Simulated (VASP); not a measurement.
# Zn7Cd5Te6Se6 (an interface model) in VASP: notebook

The runs below take Zn7Cd5Te6Se6 (an interface model) through single point, with PBEsol.

Everything below comes from runs of VASP 6.6.1. Logs are shortened: lines on timing, memory, paths and dates and some standing lists are left out, and cuts for length are marked.

### 1 The structure

The cell holds a interface, 24 atoms: a = 4.306 Å, b = 4.306 Å, c = 35.820 Å, α = 90.00°, β = 90.00°, γ = 90.00°.

The cell was built by a generator and needn't be a form met in nature.

### 2 Single point, PBEsol

Contents of INCAR:

```
  PREC = Accurate
  ENCUT = 520
  EDIFF = 1E-7
  ISMEAR = 0
  SIGMA = 0.02
  LREAL = Auto
  LASPH = True
  NELM = 80
  ALGO = Fast
  ISIF = 2
  LWAVE = False
  LCHARG = True
  GGA = PS
  LELF = True
  LVHAR = True
  NBANDS = 126
```

Contents of KPOINTS:

```
Automatic mesh
0
Gamma
  6 6 1
```

Contents of POSCAR:

```
Zn7Cd5Te6Se6
1.0
    4.3055731906      0.0000000000      0.0000000000
    0.0000000000      4.3055731906      0.0000000000
    0.0000000000      0.0000000000     35.8203336904
Cd Se Zn Te
5 6 7 6
Direct
    0.0000000000      0.0000000000     -0.0027875487
    0.5000000000      0.5000000000      0.0819598433
    0.0000000000      0.0000000000      0.1666666667
    0.5000000000      0.5000000000      0.2513734900
    0.0000000000      0.0000000000      0.3361208820
    0.5000000000      0.0000000000      0.0395613354
    0.0000000000      0.5000000000      0.1243109307
    0.5000000000      0.0000000000      0.2090224026
    0.0000000000      0.5000000000      0.2937719979
    0.5000000000      0.0000000000      0.3788422848
    0.0000000000      0.5000000000      0.9544910486
    0.5000000000      0.5000000000      0.4142926388
    0.0000000000      0.0000000000      0.4981793896
    0.5000000000      0.5000000000      0.5824248812
    0.0000000000      0.0000000000      0.6666666667
    0.5000000000      0.5000000000      0.7509084521
    0.0000000000      0.0000000000      0.8351539437
    0.5000000000      0.5000000000      0.9190406945
    0.0000000000      0.5000000000      0.4562149663
    0.5000000000      0.0000000000      0.5403200955
    0.0000000000      0.5000000000      0.6245487770
    0.5000000000      0.0000000000      0.7087845563
    0.0000000000      0.5000000000      0.7930132378
    0.5000000000      0.0000000000      0.8771183671
```

Potentials or basis: VASP PAW PBE potentials, release 64 (Cd, Se, Zn, Te).

Launch:

```
cat potpaw_PBE.64/Cd/POTCAR potpaw_PBE.64/Se/POTCAR potpaw_PBE.64/Zn/POTCAR potpaw_PBE.64/Te/POTCAR > POTCAR
mpirun -np 1 vasp_std > vasp.out
```

OUTCAR:

```text
PREC = Accurate
   ENCUT = 520
   EDIFF = 1E-7
   ISMEAR = 0
   LREAL = Auto
   LASPH = True
   NELM = 80
   ISIF = 2
   GGA = PS

 ion  position               nearest neighbor table
   1  0.000  0.000  0.997-   6 2.63   6 2.63  11 2.64  11 2.64
   2  0.500  0.500  0.082-   7 2.63   7 2.63   6 2.63   6 2.63
   3  0.000  0.000  0.167-   8 2.63   8 2.63   7 2.63   7 2.63
   4  0.500  0.500  0.251-   8 2.63   8 2.63   9 2.63   9 2.63
   5  0.000  0.000  0.336-   9 2.63   9 2.63  10 2.64  10 2.64
   6  0.500  0.000  0.040-   1 2.63   1 2.63   2 2.63   2 2.63
[... 16 lines left out ...]
  23  0.000  0.500  0.793-  16 2.63  16 2.63  17 2.63  17 2.63
  24  0.500  0.000  0.877-  18 2.62  18 2.62  17 2.63  17 2.63

  LATTYP: Found a simple tetragonal cell.
 ALAT       =     4.3055731906
 C/A-ratio  =     8.3195272975

  Lattice vectors:

 A1 = (   4.3055731906,   0.0000000000,   0.0000000000)
 A2 = (   0.0000000000,   4.3055731906,   0.0000000000)
 A3 = (   0.0000000000,   0.0000000000,  35.8203336904)

Analysis of symmetry for initial positions (statically):
=====================================================================
 Subroutine PRICEL returns:
 Original cell was already a primitive cell.

 Routine SETGRP: Setting up the symmetry group for a
 simple tetragonal supercell.

 Subroutine GETGRP returns: Found  8 space group operations
 (whereof  4 operations were pure point group operations)
 out of a pool of 16 trial point group operations.

The static configuration has the point symmetry C_2v.
 The point group associated with its full space group is D_2d.

Analysis of symmetry for dynamics (positions and initial velocities):
=====================================================================
 Subroutine PRICEL returns:
 Original cell was already a primitive cell.

 Routine SETGRP: Setting up the symmetry group for a
 simple tetragonal supercell.

 Subroutine GETGRP returns: Found  8 space group operations
 (whereof  4 operations were pure point group operations)
 out of a pool of 16 trial point group operations.

The dynamic configuration has the point symmetry C_2v.
 The point group associated with its full space group is D_2d.

 Subroutine INISYM returns: Found  8 space group operations
 (whereof  4 operations are pure point group operations),
 and found     1 'primitive' translations

----------------------------------------------------------------------------------------

                                     Primitive cell

  volume of cell :     664.0359

  direct lattice vectors                    reciprocal lattice vectors
     4.305573191  0.000000000  0.000000000     0.232257113  0.000000000  0.000000000
     0.000000000  4.305573191  0.000000000     0.000000000  0.232257113  0.000000000
     0.000000000  0.000000000 35.820333690     0.000000000  0.000000000  0.027917105

  length of vectors
     4.305573191  4.305573191 35.820333690     0.232257113  0.232257113  0.027917105

  position of ions in fractional coordinates (direct lattice)
     0.000000000  0.000000000  0.997212451
     0.500000000  0.500000000  0.081959843
     0.000000000  0.000000000  0.166666667
     0.500000000  0.500000000  0.251373490
     0.000000000  0.000000000  0.336120882
     0.500000000  0.000000000  0.039561335
[... 16 lines left out ...]
     0.000000000  0.500000000  0.793013238
     0.500000000  0.000000000  0.877118367

  ion indices of the primitive-cell ions
   primitive index   ion index
                 1           1
                 2           2
                 3           3
                 4           4
                 5           5
                 6           6
[... 16 lines left out ...]
                23          23
                24          24

----------------------------------------------------------------------------------------

 KPOINTS: Automatic mesh

Automatic generation of k-mesh.
 Grid dimensions read from file:
 generate k-points for:    6    6    1

 Generating k-lattice:

  Cartesian coordinates                     Fractional coordinates (reciprocal lattice)
     0.038709519  0.000000000  0.000000000     0.166666667  0.000000000  0.000000000
     0.000000000  0.038709519  0.000000000     0.000000000  0.166666667  0.000000000
     0.000000000  0.000000000  0.027917105     0.000000000  0.000000000  1.000000000

  Length of vectors
     0.038709519  0.038709519  0.027917105

  Shift w.r.t. Gamma in fractional coordinates (k-lattice)
     0.000000000  0.000000000  0.000000000

 Subroutine IBZKPT returns following result:
 ===========================================

 Found     10 irreducible k-points:

 Following reciprocal coordinates:
            Coordinates               Weight
  0.000000  0.000000  0.000000      1.000000
  0.166667  0.000000  0.000000      4.000000
  0.333333  0.000000  0.000000      4.000000
  0.500000  0.000000  0.000000      2.000000
  0.166667  0.166667  0.000000      4.000000
  0.333333  0.166667  0.000000      8.000000
  0.500000  0.166667  0.000000      4.000000
  0.333333  0.333333  0.000000      4.000000
  0.500000  0.333333  0.000000      4.000000
  0.500000  0.500000  0.000000      1.000000
   k-points           NKPTS =     10   k-points in BZ     NKDIM =     10   number of bands    NBANDS=    126
   number of dos      NEDOS =    301   number of ions     NIONS =     24
   total plane-waves  NPLWV = 276480
   dimension x,y,z NGX =    32 NGY =   32 NGZ =  270
   dimension x,y,z NGXF=    64 NGYF=   64 NGZF=  540
   ions per type =               5   6   7   6
   NGX,Y,Z   is equivalent  to a cutoff of  12.36, 12.36, 12.53 a.u.
   NGXF,Y,Z  is equivalent  to a cutoff of  24.71, 24.71, 25.06 a.u.
 SYSTEM =  unknown system
   PREC   = accura    normal or accurate (medium, high low for compatibility)
   ISTART =      0    job   : 0-new  1-cont  2-samecut
   ICHARG =      2    charge: 1-file 2-atom 10-const
   ISPIN  =      1    spin polarized calculation?
   LNONCOLLINEAR =      F non collinear calculations
   LSORBIT =      F    spin-orbit coupling
   LASPH  =      T    aspherical Exc in radial PAW
   ENCUT  =  520.0 eV  38.22 Ry    6.18 a.u.   8.01  8.01 66.60*2*pi/ulx,y,z
   NELM   =     80;   NELMIN=  2; NELMDL= -5     # of ELM steps
   EDIFF  = 0.1E-06   stopping-criterion for ELM
   LREAL  =      T    real-space projection
   EDIFFG = 0.1E-05   stopping-criterion for IOM
   NSW    =      0    number of steps for IOM
   IBRION =     -1    ionic relax: 0-MD 1-quasi-New 2-CG
   NFREE  =      0    steps in history (QN), initial steepest desc. (CG)
   ISIF   =      2    stress and relaxation
   ISYM   =      2    0-nonsym 1-usesym 2-fastsym
   POTIM  = 0.5000    time-step for ionic-motion
   TEBEG  =    0.0;   TEEND  =   0.0 temperature during run
   PSTRESS=    0.0 pullay stress
   NELECT =     216.0000    total number of electrons
   NUPDOWN=      -1.0000    fix difference up-down
   EMIN   =  10.00;   EMAX   =-10.00  energy-range for DOS
   EFERMI =   0.00;   METHOD = LEGACY
   ISMEAR =     0;   SIGMA  =   0.02  broadening in eV -4-tet -1-fermi 0-gaus
   EFERMI_NEDOS =   21; number of points for ismear=-14 and -15
   IALGO  =     68    algorithm
   IMIX   =      4    mixing-type and parameters
     AMIX     =   0.40;   BMIX     =  1.00
     AMIX_MAG =   1.60;   BMIX_MAG =  1.00
  volume/ion in A,a.u.               =      27.67       186.71
  Fermi-wavevector in a.u.,A,eV,Ry     =   1.125889  2.127622 17.247098  1.267626
  Thomas-Fermi vector in A             =   2.262568
   LORBIT       =      0    0 simple, 1 ext, 2 COOP (PROOUT), +10 PAW based schemes
   GGA     = PS    functional components
   LHFCALC =     F    Hartree Fock is set to
   AEXX    =    0.0000 exact exchange contribution
   IVDW    =     0    specifies the selected vdW correction
   LEPSILON=     F    determine dielectric tensor
   LRPA    =     F    only Hartree local field effects (RPA)
 non-spin polarized calculation
 RMM-DIIS sequential band-by-band and
 Gauss-broadening in eV      SIGMA  =   0.02
  energy-cutoff  :      520.00
  volume of cell :      664.04
 maximum number of plane-waves:     18000
   NGX = 17   NGY = 17   NGZ =133

 number of electron     216.0000119 magnetization

 Free energy of the ion-electron system (eV)
  ---------------------------------------------------
  ext. energy  EPLUGINS =         0.00000000
  ---------------------------------------------------
  free energy    TOTEN  =       -73.01084775 eV

  energy without entropy =      -73.01084775  energy(sigma->0) =      -73.01084775

 E-fermi :   2.2877     XC(G=0):  -9.1710

 val. band max:        2.1904576739   @ k =   0.0000   0.0000   0.0000
 cond. band min:       2.7775101654   @ k =   0.0000   0.0000   0.0000
 fundamental gap:      0.5870524915
 Fermi energy:         2.2876808124

 k-point     1 :       0.0000    0.0000    0.0000
  band No.  band energies     occupation
      1     -10.7996      2.00000
      2     -10.7692      2.00000
      3     -10.6763      2.00000
      4     -10.5515      2.00000
      5     -10.4256      2.00000
      6     -10.3301      2.00000
[... 112 lines left out ...]
    119       4.8484      0.00000
    120       4.9478      0.00000

 k-point     2 :       0.1667    0.0000    0.0000
  band No.  band energies     occupation
      1     -10.7357      2.00000
      2     -10.7084      2.00000
      3     -10.6268      2.00000
      4     -10.5182      2.00000
      5     -10.4097      2.00000
      6     -10.3277      2.00000
[... 980 lines left out ...]
      3     -10.3004      2.00000
      4     -10.3004      2.00000
      5     -10.2960      2.00000
      6     -10.2960      2.00000
[... 112 lines left out ...]
    119       5.5999      0.00000
    120       5.6610      0.00000
 [bands above 120 left out]

------------------------ aborting loop because EDIFF is reached ----------------------------------------

  FORCE on cell =-STRESS in cart. coord.  units (eV):
  Direction    XX          YY          ZZ          XY          YZ          ZX
  --------------------------------------------------------------------------------------
  -------------------------------------------------------------------------------------
  Total       -0.8996638     -0.8996638      0.9498333      0.0000000      0.0000000      0.0000000
  in kB       -2.1706973     -2.1706973      2.2917455      0.0000000      0.0000000      0.0000000
  external PRESSURE =      -0.6832164 kB  Pullay stress =       0.0000000 kB

 VOLUME and BASIS-vectors are now :
 -----------------------------------------------------------------------------
  energy-cutoff  :      520.00
  volume of cell :      664.04
      direct lattice vectors                 reciprocal lattice vectors
     4.305573191  0.000000000  0.000000000     0.232257113  0.000000000  0.000000000
     0.000000000  4.305573191  0.000000000     0.000000000  0.232257113  0.000000000
     0.000000000  0.000000000 35.820333690     0.000000000  0.000000000  0.027917105

 POSITION                                       TOTAL-FORCE (eV/Angst)
 -----------------------------------------------------------------------------------
      0.00000      0.00000     35.72048         0.000000      0.000000     -0.000173
      2.15279      2.15279      2.93583         0.000000      0.000000     -0.001570
      0.00000      0.00000      5.97006         0.000000      0.000000     -0.000000
      2.15279      2.15279      9.00428         0.000000      0.000000      0.001570
      0.00000      0.00000     12.03996         0.000000      0.000000      0.000173
      2.15279      0.00000      1.41710         0.000000      0.000000     -0.010409
[... 16 lines left out ...]
      0.00000      2.15279     28.40600         0.000000      0.000000      0.009845
      2.15279      0.00000     31.41867         0.000000      0.000000     -0.002276
 -----------------------------------------------------------------------------------
    total drift:                                0.000000     -0.000000     -0.000003

  FREE ENERGIE OF THE ION-ELECTRON SYSTEM (eV)
  ---------------------------------------------------
  free  energy   TOTEN  =       -73.0108477512 eV

  energy  without entropy=      -73.0108477512  energy(sigma->0) =      -73.01084775
```

Run time: 17 min. Hardware: 1 thread of Intel Xeon 6975P-C (Granite Rapids), shared host; peak memory 0.91 GiB.

Results:

- Free energy: -73.0108 eV
- Pressure: -0.1 GPa
- Largest force: 0.030 eV/Å
- Band gap on the k mesh: 0.59 eV, direct

Forces in eV/Å, atoms in the order of the input:
```
Cd   0.000  0.000  0.000
Cd   0.000  0.000 -0.002
Cd   0.000  0.000  0.000
Cd   0.000  0.000  0.002
Cd   0.000  0.000  0.000
Se   0.000  0.000 -0.010
Se   0.000  0.000  0.002
Se   0.000  0.000 -0.002
Se   0.000  0.000  0.010
Se   0.000  0.000  0.030
Se   0.000  0.000 -0.030
Zn   0.000  0.000  0.005
Zn   0.000  0.000 -0.001
Zn   0.000  0.000 -0.001
Zn   0.000  0.000  0.000
Zn   0.000  0.000  0.001
Zn   0.000  0.000  0.001
Zn   0.000  0.000 -0.005
Te   0.000  0.000  0.002
Te   0.000  0.000 -0.010
Te   0.000  0.000 -0.006
Te   0.000  0.000  0.006
Te   0.000  0.000  0.010
Te   0.000  0.000 -0.002
```

Stress tensor (GPa, compression positive):
```
-0.22  0.00  0.00
 0.00 -0.22  0.00
 0.00  0.00  0.23
```

Caveat: the PAW data sets were made with another functional, which shifts forces and pressure a little; spin-orbit coupling is left out, which moves the levels of the heavy elements. A hybrid or GW would open this gap; PBEsol tends to underestimate it.

### 3 Single point, PBEsol

This run uses another cell than the first one, of 28.22 Å³/atom, 1.020 times its volume.

Contents of INCAR:

```
PREC = Accurate
ENCUT = 520
EDIFF = 1E-7
ISMEAR = 0
SIGMA = 0.02
LREAL = Auto
LASPH = T
NELM = 80
ALGO = Fast
ISIF = 2
LWAVE = F
LCHARG = F
GGA = PS
NBANDS = 126
```

Contents of KPOINTS:

```
regular mesh
0
Gamma
  6 6 1
```

Contents of POSCAR:

```
Zn7Cd5Te6Se6
1.0
    4.3055731906      0.0000000000      0.0000000000
    0.0000000000      4.3055731906      0.0000000000
    0.0000000000      0.0000000000     36.5340000000
Cd Se Zn Te
5 6 7 6
Direct
    0.0000000000      0.0000000000      0.0000000000
    0.5000000000      0.5000000000      0.0833333333
    0.0000000000      0.0000000000      0.1666666667
    0.5000000000      0.5000000000      0.2500000000
    0.0000000000      0.0000000000      0.3333333333
    0.5000000000      0.0000000000      0.0416666667
    0.0000000000      0.5000000000      0.1250000000
    0.5000000000      0.0000000000      0.2083333333
    0.0000000000      0.5000000000      0.2916666667
    0.5000000000      0.0000000000      0.3750000000
    0.0000000000      0.5000000000      0.9583333333
    0.5000000000      0.5000000000      0.4166666667
    0.0000000000      0.0000000000      0.5000000000
    0.5000000000      0.5000000000      0.5833333333
    0.0000000000      0.0000000000      0.6666666667
    0.5000000000      0.5000000000      0.7500000000
    0.0000000000      0.0000000000      0.8333333333
    0.5000000000      0.5000000000      0.9166666667
    0.0000000000      0.5000000000      0.4583333333
    0.5000000000      0.0000000000      0.5416666667
    0.0000000000      0.5000000000      0.6250000000
    0.5000000000      0.0000000000      0.7083333333
    0.0000000000      0.5000000000      0.7916666667
    0.5000000000      0.0000000000      0.8750000000
```

Potentials or basis: VASP PAW PBE potentials, release 64 (Cd, Se, Zn, Te).

Launch:

```
cat potpaw_PBE.64/Cd/POTCAR potpaw_PBE.64/Se/POTCAR potpaw_PBE.64/Zn/POTCAR potpaw_PBE.64/Te/POTCAR > POTCAR
mpirun -np 1 vasp_std > vasp.out
```

Wall time 17 min (1 thread of Intel Xeon 6975P-C (Granite Rapids), shared host); peak memory 0.93 GiB.

The run converged. Its results:

- Free energy: -72.7781 eV
- Pressure: -0.9 GPa
- Largest force: 0.873 eV/Å
- Band gap on the k mesh: 0.72 eV, direct

Forces in eV/Å, atoms in the order of the input:
```
Cd   0.000  0.000 -0.020
Cd   0.000  0.000  0.002
Cd   0.000  0.000  0.000
Cd   0.000  0.000 -0.002
Cd   0.000  0.000  0.020
Se   0.000  0.000 -0.003
Se   0.000  0.000 -0.003
Se   0.000  0.000  0.003
Se   0.000  0.000  0.003
Se   0.000  0.000  0.873
Se   0.000  0.000 -0.873
Zn   0.000  0.000 -0.671
Zn   0.000  0.000 -0.018
Zn   0.000  0.000 -0.002
Zn   0.000  0.000  0.000
Zn   0.000  0.000  0.002
Zn   0.000  0.000  0.018
Zn   0.000  0.000  0.671
Te   0.000  0.000 -0.132
Te   0.000  0.000  0.000
Te   0.000  0.000 -0.003
Te   0.000  0.000  0.003
Te   0.000  0.000  0.000
Te   0.000  0.000  0.132
```

Stress tensor (GPa, compression positive):
```
-0.85  0.00  0.00
 0.00 -0.85  0.00
 0.00  0.00 -0.96
```

Levels at points of the mesh, in eV from the valence-band top:
```
           k point  band 106  band 107  band 108  band 109  band 110  band 111
(0.00, 0.00, 0.00)     -0.04      0.00      0.00      0.72      1.56      1.69
(0.50, 0.00, 0.00)     -0.83     -0.82     -0.77      1.82      1.92      2.22
(0.50, 0.50, 0.00)     -1.98     -1.98     -1.97      2.42      2.48      2.48
```

Caveat: the PAW data sets were made with another functional, which shifts forces and pressure a little; spin-orbit coupling is left out, which moves the levels of the heavy elements. A hybrid or GW would open this gap; PBEsol tends to underestimate it.
